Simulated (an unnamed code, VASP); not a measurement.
# PtSe2 in two plane-wave programs

One calculation is typed for both programs; each brings its own data sets. How far apart do they land? The cell is generated by rule, not measured, and may not be a known phase. The cell is taken from a series of runs on this material, whose earlier steps may have relaxed, scaled, displaced or heated it; both programs get it as it stands.

Program: the unnamed code. Level of theory: plane waves, with VASP 6.6.1 beside it; LDA. Results are calculated unless marked as measured.

The structure was built from a prototype and need not be the compound's stable phase.

**1. The structure**

Symmetry: Pmma, No. 51, orthorhombic system. Conventional cell: a = 7.968 Å, b = 3.963 Å, c = 7.968 Å, α = 90.00°, β = 90.00°, γ = 90.00°. Pt has 6 Se at 2.27 to 2.67 Å nearest. Nearest to Pt lie 6 Se at 2.44 to 2.55 Å. Nearest to Se lie 3 Pt at 2.27 to 2.44 Å. Se has 3 Pt at 2.55 to 2.67 Å nearest. Nearest to Se lie 3 Pt at 2.53 to 2.58 Å. Farther neighbours and most contacts between anions are not listed.

**2. The unnamed code: single point, LDA, pair 1**

The unnamed code runs on its default PAW (the set named soft_2) files.

With cell and atoms fixed, the geometry can't cause a difference; cores, projectors, grids and the points listed under the comparison can.

File input.yaml:

```yaml
crystal:
  lattice:
    - [0.0, 0.0, -3.963005764]
    - [-5.6340289577, -5.6340289577, 0.0]
    - [-5.6340289577, 5.6340289577, 0.0]
  atoms:
    - { symbol: Pt, position: [0.0, 0.4748910177, 0.5] }
    - { symbol: Pt, position: [0.0, 1.0251089823, 1.0] }
    - { symbol: Pt, position: [0.5, 0.011944689, 0.5] }
    - { symbol: Pt, position: [0.5, 0.488055311, 0.0] }
    - { symbol: Se, position: [0.0, 0.1901982613, 0.5] }
    - { symbol: Se, position: [0.0, 0.6900588908, 0.0] }
    - { symbol: Se, position: [0.0, 0.8099411092, 0.5] }
    - { symbol: Se, position: [0.0, 0.3098017387, 0.0] }
    - { symbol: Se, position: [0.5, -0.0564778871, 0.190128576] }
    - { symbol: Se, position: [0.5, 0.5564778871, 0.690128576] }
    - { symbol: Se, position: [0.5, -0.0564778871, 0.809871424] }
    - { symbol: Se, position: [0.5, 0.5564778871, 0.309871424] }
kpoints:
  mp_grid: { grid: [10, 6, 6] }
hamiltonian:
  xc: lda
scf:
  occupations: { method: methfessel_paxton, width: 0.2 }
output:
  forces: true
  stress: true
  eigenvalues: true
```

Launch:

```bash
> dft run input.yaml --threads 8 --pin off --max-ram 14336MiB --backend cpu --events-out ev --progress --plain --runs-dir out
```

Numbers of over 12 decimals in the logs are rounded to 6 here.

The program printed:

```text
Engine: dft, aarch64-unknown-linux-gnu
Pseudopotentials: kind: paw
Pseudopotential: Pt, paw, valence charge 18, recommended cutoff 420 eV (normal), Pt.paw
Pseudopotential: Se, paw, valence charge 16, recommended cutoff 420 eV (normal), Se.paw
Functional definition: SPW92
  exchange = slater_x
  correlation = pw_c
Crystal: 12 atoms, lattice volume = 251.590 Å³
Basis set: ecut = 420 eV, 4917 PW (Γ)
Bands: 120, of which v1, the nominal top of the filled ones, is band 100 counted from 1 (99 counted from 0)
Symmetry: 8 space group operations
Space group: Pmma (ITA 51), of the structure as read, at distance tolerance 6.3e-5 Å
k-points: 96 of 360
Non-local potential: Pt, projectors of the file, l = 0: 3, l = 1: 2, l = 2: 2, l = 3: 1
Non-local potential: Se, projectors of the file, l = 0: 2, l = 1: 2, l = 2: 3, l = 3: 1
PAW form: soft (Blöchl's): semilocal exchange-correlation on the pseudo side does not see the compensation charge
PAW frozen core: Pt, regenerated for the run's functional, and the local potential with it (the file was generated under x = pbe(κ = 0.804, μ = 0.219515), c = pbe(β = 0.066725))
PAW frozen core: Se, regenerated for the run's functional, and the local potential with it (the file was generated under x = pbe(κ = 0.804, μ = 0.219515), c = pbe(β = 0.066725))
PAW one-centre angular grid: Pt, 590 points (default); XC on 64 Gauss nodes
PAW one-centre angular grid: Se, 590 points (default); XC on 64 Gauss nodes
Initial density: superposition of atomic densities (neutral atoms: chi_scale 0, normalization atom), corrected by the library's trained network
Initial wavefunctions: pseudopotential atomic-orbital guess
Functional: x = slater, c = lda
SCF iter   1: F=—  HF=-92047.009848 eV  |F-HF|=—  |Δ(HF+E_count)|=         —  Δρ=6.55e-3  dr2=6.82e-2  ethr=1.77e-3  ⟨swp⟩=5.2  Hψ=38763  notcnv=0  defer=21
preconditioner: auto → LDOS  [metal: Δε(μ)=0.005 eV  Ē_g=9.843 eV  σ=0.200 eV  W_gap=0.02  n_scr=78 (ndim 8)  ℏωp=22.0 eV  f_vac=0.063  D(μ)=7.78/eV (n_scr^D=54)  β→1.0]
SCF iter   2: F=—  HF=-92047.002866 eV  |F-HF|=—  |Δ(HF+E_count)|=   6.98e-3  S|Δr|=    0.00e0  Δρ=1.81e-3  dr2=1.04e-2  ethr=3.41e-5  ⟨swp⟩=2.0  Hψ=21312  notcnv=0  defer=23
SCF iter   3: F=—  HF=-92046.999623 eV  |F-HF|=—  |Δ(HF+E_count)|=   3.24e-3  S|Δr|=    0.00e0  Δρ=6.33e-4  dr2=2.68e-3  ethr=5.18e-6  ⟨swp⟩=2.0  Hψ=19147  notcnv=0  defer=23
SCF iter   4: F=—  HF=-92046.999112 eV  |F-HF|=—  |Δ(HF+E_count)|=   5.11e-4  S|Δr|=    0.00e0  Δρ=2.73e-4  dr2=3.15e-4  ethr=1.34e-6  ⟨swp⟩=2.0  Hψ=13740  notcnv=0  defer=23
SCF iter   5: F=—  HF=-92046.999066 eV  |F-HF|=—  |Δ(HF+E_count)|=   4.63e-5  S|Δr|=    0.00e0  Δρ=1.41e-4  dr2=1.80e-4  ethr=1.57e-7  ⟨swp⟩=2.0  Hψ=17585  notcnv=0  defer=23
SCF iter   6: F=—  HF=-92046.999048 eV  |F-HF|=—  |Δ(HF+E_count)|=   1.85e-5  S|Δr|=    0.00e0  Δρ=4.51e-5  dr2=9.49e-6  ethr=9.00e-8  ⟨swp⟩=2.0  Hψ=13586  notcnv=0  defer=23
SCF iter   7: F=—  HF=-92046.999434 eV  |F-HF|=—  |Δ(HF+E_count)|=   3.87e-4  S|Δr|=    0.00e0  Δρ=1.11e-5  dr2=6.06e-7  ethr=4.74e-9  ⟨swp⟩=2.0  Hψ=14384  notcnv=0  defer=23
SCF iter   8: F=-92046.999434 eV  HF=-92046.999434 eV  |F-HF|=5.35e-8  |Δ(HF+E_count)|=   6.86e-8  S|Δr|=    0.00e0  Δρ=3.96e-6  dr2=7.84e-8  ethr=5.00e-11  ⟨swp⟩=9.1  Hψ=51945  notcnv=0
SCF 1 converged in 8 iterations: F = -92046.999434 eV  dr2 = 7.84e-8
  greatest PAW one-centre occupation: 1.000 electrons in one spin orbital (limit 2), on the Se atom at site 7 (counted from 0), in its partial waves of l = 2
SCF converged after 8 iterations
Stability not checked: this state was not tested for a lower state beside it, because cold or Methfessel-Paxton smearing, or corrected tetrahedra, fill the levels in a way that the test cannot read (fill_not_monotonic; see scf.lower_state_search)
Free energy (F): -92046.999434 eV
Harris-Foulkes:  -92046.999434 eV  (|F-HF|=5.35e-8)
Internal energy: -92046.992213 eV  (E = F + TS)
E sigma→0 (E₀):  -92046.997629 eV
Entropy (-TS):   -0.007221 eV (-0.602 meV/atom)
Fermi energy:    11.946737 eV
--- Per-component energies (eV) ---
  E_band       = -4042.607833
  E_kinetic    = 3504.134006
  E_local      = -27651.975087  (includes V_loc(G=0)·N_el)
  E_nonlocal   = -3874.108837
  E_hartree    = 12732.743841
  E_xc         = -1869.780698
  E_vxc        = -1998.193004  (∫ρ·V_xc dr)
  E_paw        = -51334.662347  (= ΣΔE_a)
  E_vpaw       = 512.072059  (= ΣTr[D̂ρ^β])
  E_aug_tail   = -0.004246  (compensation charges beyond the density's cutoff)
  E_ewald      = -23572.933221
  E_core_change = 19.594376  (= ΣΔE_core)
  E_smearing   = -0.007221  (= −TS)
  E_closure    = 0.000000  (closes the sum)
  Σ components = -92046.999434   (vs F -92046.999434, Δ=0.00e0)
--- Forces (eV/Å), atoms counted from 1 ---
  atom   1  Pt    -1.68040885    -1.68040885     0.00000000
  atom   2  Pt     1.68040885     1.68040885     0.00000000
  atom   3  Pt     0.30845407     0.30845407     0.00000000
  atom   4  Pt    -0.30845407    -0.30845407     0.00000000
  atom   5  Se     0.52963251     0.52963251     0.00000000
  atom   6  Se     0.09351676     0.09351676     0.00000000
  atom   7  Se    -0.09351676    -0.09351676     0.00000000
  atom   8  Se    -0.52963251    -0.52963251     0.00000000
  atom   9  Se    -0.31407600    -0.71045878     0.00000000
  atom  10  Se     0.71045878     0.31407600     0.00000000
  atom  11  Se    -0.71045878    -0.31407600     0.00000000
  atom  12  Se     0.31407600     0.71045878     0.00000000
  max |Σ_I F_I| component: 1.11e-16 eV/Å
--- Stress (GPa, compression-positive) ---
        0.454841       4.078384      -0.000000
        4.078384       0.454841       0.000000
        0.000000       0.000000      -4.147475
  P = ⅓ Tr σ = -1.0793 GPa (-10.793 kbar)
--- Band table (eV; the first three rows and the last of 96) ---
  k-point 0: bands = [... 96 lower, 11.4096, 11.5813, 11.7812, 12.1159, 12.1721, 12.6898, 13.0042, 13.2728, ... 16 higher]
  k-point 1: bands = [... 96 lower, 11.5404, 11.8229, 11.9516, 12.0968, 12.1301, 12.3650, 13.0223, 13.4265, ... 16 higher]
  k-point 2: bands = [... 96 lower, 11.3985, 11.8006, 12.0665, 12.0809, 12.1647, 12.2373, 13.0773, 13.3361, ... 16 higher]
  k-point 95: bands = [... 96 lower, 10.9986, 10.9986, 11.1238, 11.1238, 11.9222, 11.9222, 12.2415, 12.2415, ... 16 higher]
```

Wall time 36 s (8 threads of Arm Neoverse N1, shared host); peak memory 2.6 GiB.

In the SCF lines HF is the Harris–Foulkes energy and dr2 the Hartree energy of the density residual, in eV; the loop may stop once dr2 is under the threshold and the program's other checks hold. Hψ counts applications of the Hamiltonian.

The run ends at a pressure of -1.08 GPa, with forces up to 2.4 eV/Å.

**3. VASP: single point, LDA, pair 1**

The same cell, functional (in two slightly different forms), mesh and smearing now go to VASP, with its own data sets.

Lines of VASP's logs that name or quote its potential files are left out.

File INCAR:

```
SYSTEM = PtSe2
PREC = Accurate
ENCUT = 500
EDIFF = 1E-06
NELM = 120
ISMEAR = 1
SIGMA = 0.2
LREAL = .FALSE.
ALGO = Normal
GGA = PW92
NBANDS = 56
LASPH = .TRUE.
LORBIT = 11
LWAVE = .FALSE.
LCHARG = .FALSE.
ISIF = 2
GGA_COMPAT = .FALSE.
KPAR = 2
```

File POSCAR:

```
PtSe2
1.0
    0.0000000000      0.0000000000     -3.9630057640
   -5.6340289577     -5.6340289577      0.0000000000
   -5.6340289577      5.6340289577      0.0000000000
Pt Se
4 8
Direct
    0.0000000000      0.4748910177      0.5000000000
    0.0000000000      0.0251089823      0.0000000000
    0.5000000000      0.0119446890      0.5000000000
    0.5000000000      0.4880553110      0.0000000000
    0.0000000000      0.1901982613      0.5000000000
    0.0000000000      0.6900588908      0.0000000000
    0.0000000000      0.8099411092      0.5000000000
    0.0000000000      0.3098017387      0.0000000000
    0.5000000000      0.9435221129      0.1901285760
    0.5000000000      0.5564778871      0.6901285760
    0.5000000000      0.9435221129      0.8098714240
    0.5000000000      0.5564778871      0.3098714240
```

File KPOINTS:

```
Automatic mesh
0
Gamma
10 6 6
0 0 0
```

PAW data sets: Pt and Se (LDA family, release 64).

Launch:

```bash
> mpirun -np 2 vasp_std
```

The program printed:

```text
[banner, memory and clock lines left out]
running    2 mpi-ranks, on    1 nodes
 distrk:  each k-point on    1 cores,    2 groups
 distr:  one band on    1 cores,    1 groups

 POSCAR found type information on POSCAR PtSe
 POSCAR found :  2 types and      12 ions
|                                                                             |
|               ----> ADVICE to this user running VASP <----                  |
|                                                                             |
|     You enforced a specific xc type in the INCAR file but a different       |
|     [... a line on the potential file left out ...]
|     I HOPE YOU KNOW WHAT YOU ARE DOING!                                     |
|                                                                             |

 LDA part: xc-table for (Slater(with rela. corr.)+PW92), standard interpolation
 POSCAR, INCAR and KPOINTS ok, starting setup
 FFT: planning ... GRIDC
 FFT: planning ... GRID_SOFT
 FFT: planning ... GRID
 WAVECAR not read
 entering main loop
       N       E                     dE             d eps       ncg     rms          rms(c)
DAV:   1     0.502640100298E+03    0.50264E+03   -0.38976E+04 10752   0.136E+03
DAV:   2    -0.290007894262E+02   -0.53164E+03   -0.51211E+03 12568   0.261E+02
DAV:   3    -0.668326968538E+02   -0.37832E+02   -0.36505E+02 12824   0.660E+01
DAV:   4    -0.676490279038E+02   -0.81633E+00   -0.81181E+00 12464   0.104E+01
DAV:   5    -0.676667871991E+02   -0.17759E-01   -0.17749E-01 12896   0.142E+00    0.266E+01
DAV:   6    -0.655544806330E+02    0.21123E+01   -0.22131E+01 11984   0.261E+01    0.191E+01
DAV:   7    -0.644284942517E+02    0.11260E+01   -0.59420E+00 11640   0.141E+01    0.840E+00
DAV:   8    -0.643088152119E+02    0.11968E+00   -0.89197E-01 11704   0.334E+00    0.273E+00
DAV:   9    -0.642605924835E+02    0.48223E-01   -0.16784E-01 12200   0.202E+00    0.768E-01
DAV:  10    -0.642574428780E+02    0.31496E-02   -0.23889E-02 11976   0.781E-01    0.368E-01
DAV:  11    -0.642571038974E+02    0.33898E-03   -0.21860E-03 12304   0.253E-01    0.222E-01
DAV:  12    -0.642569817107E+02    0.12219E-03   -0.55386E-04 11952   0.975E-02    0.716E-02
DAV:  13    -0.642569688644E+02    0.12846E-04   -0.16602E-04 12576   0.470E-02    0.189E-02
DAV:  14    -0.642569686229E+02    0.24146E-06   -0.19089E-05 11976   0.188E-02    0.103E-02
DAV:  15    -0.642569678771E+02    0.74585E-06   -0.22973E-06  7856   0.725E-03
   1 F= -.64256968E+02 E0= -.64254534E+02  d E =-.730129E-02
```

Parts of OUTCAR (step 3):

```text
ion  position               nearest neighbor table
   1  0.000  0.475  0.500-   5 2.27  10 2.58  12 2.58  10 2.58  12 2.58   7 2.67
   2  0.000  0.025  0.000-   8 2.27   9 2.58  11 2.58   9 2.58  11 2.58   6 2.67
   3  0.500  0.012  0.500-   5 2.44   5 2.44  11 2.53   9 2.53   7 2.55   7 2.55
   4  0.500  0.488  0.000-   8 2.44   8 2.44  12 2.53  10 2.53   6 2.55   6 2.55
   5  0.000  0.190  0.500-   1 2.27   3 2.44   3 2.44
   6  0.000  0.690  0.000-   4 2.55   4 2.55   2 2.67
   7  0.000  0.810  0.500-   3 2.55   3 2.55   1 2.67
   8  0.000  0.310  0.000-   2 2.27   4 2.44   4 2.44
   9  0.500  0.944  0.190-   3 2.53   2 2.58   2 2.58
  10  0.500  0.556  0.690-   4 2.53   1 2.58   1 2.58
  11  0.500  0.944  0.810-   3 2.53   2 2.58   2 2.58
  12  0.500  0.556  0.310-   4 2.53   1 2.58   1 2.58

  LATTYP: Found a simple tetragonal cell.
 ALAT       =     7.9677201628
 C/A-ratio  =     0.4973826494

 Subroutine GETGRP returns: Found  8 space group operations
 (whereof  4 operations were pure point group operations)

The static configuration has the point symmetry C_2v.
 The point group associated with its full space group is D_2h.

 Found     96 irreducible k-points:

   k-points           NKPTS =     96   k-points in BZ     NKDIM =     96   number of bands    NBANDS=     56

   dimension x,y,z NGX =    30 NGY =   60 NGZ =   60
   dimension x,y,z NGXF=    60 NGYF=  120 NGZF=  120

   ENCUT  =  500.0 eV  36.75 Ry    6.06 a.u.   7.23 14.53 14.53*2*pi/ulx,y,z

   NELECT =      88.0000    total number of electrons

 k-points in reciprocal lattice and weights: Automatic mesh
   0.00000000  0.00000000  0.00000000       0.003
   0.10000000  0.00000000  0.00000000       0.006
   0.20000000  0.00000000  0.00000000       0.006
   0.30000000  0.00000000  0.00000000       0.006
   0.40000000  0.00000000  0.00000000       0.006
   0.50000000  0.00000000  0.00000000       0.003
   0.00000000  0.16666667  0.00000000       0.006
   0.00000000  0.00000000  0.16666667       0.006
   0.10000000  0.16666667  0.00000000       0.011
[...]
0.40000000  0.50000000  0.50000000       0.006
   0.50000000  0.50000000  0.50000000       0.003

 average (electrostatic) potential at core
       1 -69.0492       2 -69.0492       3 -69.1360       4 -69.1360       5 -59.4846
       6 -59.1352       7 -59.1352       8 -59.4846       9 -59.4138      10 -59.4138
      11 -59.4138      12 -59.4138

 E-fermi :   5.6868

 k-point     1 :       0.0000    0.0000    0.0000
  band No.  band energies     occupation
    ...
     39       4.9694      2.00000
     40       5.0706      2.00012
     41       5.1467      2.00090
     42       5.3244      2.02794
     43       5.5263      1.98146
     44       5.8599     -0.00990
     45       5.9146     -0.06837
     46       6.4326     -0.00000
     47       6.7412     -0.00000
     48       7.0078     -0.00000
    ...

 k-point     2 :       0.1000    0.0000    0.0000
  band No.  band energies     occupation
    ...
     40       4.9171      2.00000
     41       5.0886      2.00020
     42       5.3741      2.04953
     43       5.4407      2.07091
     44       5.5493      1.91081
     45       5.8471      0.01912
     46       6.3670     -0.00002
     47       6.8215     -0.00000
     48       7.0265     -0.00000
     49       7.1112     -0.00000
    ...

 k-point     3 :       0.2000    0.0000    0.0000
  band No.  band energies     occupation
    ...
     40       4.9330      2.00000
     41       5.0347      2.00004
     42       5.0920      2.00022
     43       5.2242      2.00512
     44       5.6621      1.20729
     45       5.9723     -0.06144
     46       6.1933     -0.00200
     47       6.5464     -0.00000
     48       6.5905     -0.00000
     49       7.0638     -0.00000
    ...

  Total        1.0841969      1.0841969     -6.0432254      6.4641728      0.0000000      0.0000000
  in kB        6.9043990      6.9043990    -38.4845602     41.1652438      0.0000000      0.0000000
  external PRESSURE =      -8.2252541 kB  Pullay stress =       0.0000000 kB

  energy-cutoff  :      500.00
  volume of cell :      251.59
      direct lattice vectors                 reciprocal lattice vectors
     0.000000000  0.000000000 -3.963005764     0.000000000  0.000000000 -0.252333723
    -5.634028958 -5.634028958  0.000000000    -0.088746438 -0.088746438  0.000000000
    -5.634028958  5.634028958  0.000000000    -0.088746438  0.088746438  0.000000000

 POSITION                                       TOTAL-FORCE (eV/Angst)
 -----------------------------------------------------------------------------------
     -5.49256      0.14146      0.00000        -1.693993     -1.693993      0.000000
     -0.14146     -0.14146      0.00000         1.693993      1.693993      0.000000
     -2.88431      2.74972     -1.98150         0.306404      0.306404      0.000000
     -2.74972     -2.74972     -1.98150        -0.306404     -0.306404      0.000000
     -3.88860      1.74543      0.00000         0.540769      0.540769      0.000000
     -3.88781     -3.88781      0.00000         0.081798      0.081798      0.000000
     -7.38025     -1.74622      0.00000        -0.081798     -0.081798      0.000000
     -1.74543     -1.74543      0.00000        -0.540769     -0.540769      0.000000
     -6.38702     -4.24464     -1.98150        -0.303848     -0.701366      0.000000
     -7.02342      0.75299     -1.98150         0.701366      0.303848      0.000000
     -9.87867     -0.75299     -1.98150        -0.701366     -0.303848      0.000000
     -4.88104     -1.38939     -1.98150         0.303848      0.701366      0.000000
 -----------------------------------------------------------------------------------
    total drift:                               -0.000000     -0.000000     -0.000000

  FREE ENERGIE OF THE ION-ELECTRON SYSTEM (eV)
  ---------------------------------------------------
  free  energy   TOTEN  =       -64.2569678771 eV

  energy  without entropy=      -64.2496665889  energy(sigma->0) =      -64.25453411

 total charge
# of ion       s       p       d       tot
------------------------------------------
    1        0.667   0.629   8.084   9.380
    2        0.667   0.629   8.084   9.380
    3        0.663   0.653   8.091   9.407
    4        0.663   0.653   8.091   9.407
    5        1.471   2.276   0.108   3.855
    6        1.509   2.195   0.061   3.764
    7        1.509   2.195   0.061   3.764
    8        1.471   2.276   0.108   3.855
    9        1.514   2.154   0.066   3.733
   10        1.514   2.154   0.066   3.733
   11        1.514   2.154   0.066   3.733
   12        1.514   2.154   0.066   3.733
--------------------------------------------------
tot         14.675  20.120  32.950  67.745

[... 3 further parts left out ...]
```

The run ends at a pressure of -0.82 GPa, with forces up to 2.4 eV/Å.

**4. Differences**

Known differences besides the potentials themselves: the data sets hold 200 valence electrons in the unnamed code (on its default PAW (the set named soft_2) files) and 88 in VASP; the cutoff is 420 eV in the unnamed code and 500 eV in VASP; VASP's log shows a relativistic correction to its local exchange, the unnamed code's none. Total energies have different zeros and are not compared.

Compared:

```csv
quantity,unnamed code,VASP,difference
pressure (GPa),-1.08,-0.82,-0.26
```

Forces on 8 of the 12 atoms, those with the largest forces and the largest differences (eV/Å; atoms numbered as in POSCAR):

```csv
atom,"unnamed code x, y, z","VASP x, y, z"
Pt1,"-1.680, -1.680, 0.000","-1.694, -1.694, 0.000"
Pt2,"1.680, 1.680, 0.000","1.694, 1.694, 0.000"
Se7,"-0.094, -0.094, 0.000","-0.082, -0.082, 0.000"
Se8,"-0.530, -0.530, 0.000","-0.541, -0.541, 0.000"
Se9,"-0.314, -0.710, 0.000","-0.304, -0.701, 0.000"
Se10,"0.710, 0.314, 0.000","0.701, 0.304, 0.000"
Se11,"-0.710, -0.314, 0.000","-0.701, -0.304, 0.000"
Se12,"0.314, 0.710, 0.000","0.304, 0.701, 0.000"
```

The forces differ by 8.4 meV/Å r.m.s., which is 1.3 % of the r.m.s. force of 0.654 eV/Å (both taken over all components).

[end of part 1 of 2]

[Lines on the potential files, build, host, timing and source positions are cut from VASP's logs without a mark.]

[Logs are printed without paths, hosts, clocks, repeated set-up lines and the standing remarks that a program may print on its own settings, such as how far it seeks lower states.]

[Hosts, paths, dates, database ids (printed as entryN), source tags and the programs' standing remarks are cut or masked in the printed files.]

[VASP runs that did not converge can be left out without a line of their own.]
